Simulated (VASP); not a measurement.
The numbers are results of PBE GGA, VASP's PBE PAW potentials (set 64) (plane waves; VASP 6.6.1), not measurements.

VASP input:

**INCAR**
```
SYSTEM = MnAs
PREC = Accurate; ENCUT = 400; LREAL = .False.
LASPH = .True.
EDIFF = 1E-6; NELM = 100; ALGO = Normal
LMAXMIX = 4
ISMEAR = 1; SIGMA = 0.1
GGA = PE
MAGMOM = 3.6 3.6 0.0 0.0
ISPIN = 2
IBRION = 2; NSW = 60; ISIF = 3
EDIFFG = -0.02
LWAVE = .False.; LCHARG = .False.; LORBIT = 10
```

**KPOINTS**
```
kpoints
0
Gamma
  9 9 5
0 0 0
```

### POSCAR
```
MnAs
1
    1.8211265794    -3.1542832919    -0.0000000000
    1.8211265794     3.1542832919    -0.0000000000
    0.0000000000     0.0000000000     5.4910535586
Mn As
2 2
Direct
  0.0000000000   0.0000000000   0.5000000000
  0.0000000000   0.0000000000   0.0000000000
  0.3333330000   0.6666670000   0.2500000000
  0.6666670000   0.3333330000   0.7500000000
```

POTCAR, in this order: Mn_pv As (PBE.64 set). Program: vasp_std.

The moments were started parallel, and other spin orders were not tried in this run.

Question: Estimate the energy per atom (σ→0), cell moment, volume per atom, band gap (on the k-mesh).

Answer: 
The energy per atom (σ→0) is -7.068 eV/atom and the cell moment is 5.60 μB. The band gap (on the k-mesh) comes out as none (metal, semimetal or under 0.01 eV) and the volume per atom is 15.82 Å³/atom.

File OSZICAR:
```
...
DAV:   3    -0.282726712914E+02    0.80388E-02   -0.19083E-02  3922   0.167E+00    0.126E-01
DAV:   4    -0.282725906690E+02    0.80622E-04   -0.91259E-04  3922   0.160E-01    0.874E-02
DAV:   5    -0.282725254356E+02    0.65233E-04   -0.32577E-04  4164   0.159E-01    0.222E-02
DAV:   6    -0.282725232285E+02    0.22071E-05   -0.99072E-06  3898   0.229E-02    0.135E-02
DAV:   7    -0.282725265931E+02   -0.33647E-05   -0.16151E-06  2608   0.968E-03    0.518E-03
DAV:   8    -0.282725279384E+02   -0.13452E-05   -0.26725E-07  2010   0.370E-03    0.131E-03
DAV:   9    -0.282725278105E+02    0.12789E-06   -0.33395E-08  1976   0.202E-03
   2 F= -.28272528E+02 E0= -.28272827E+02  d E =-.385838E-04  mag=     5.5952
```

The compound is MnAs in the NiAs type structure. This run relaxes it. Symmetry was kept, so distortions that lower it aren't found. The start is the result of an earlier pass.
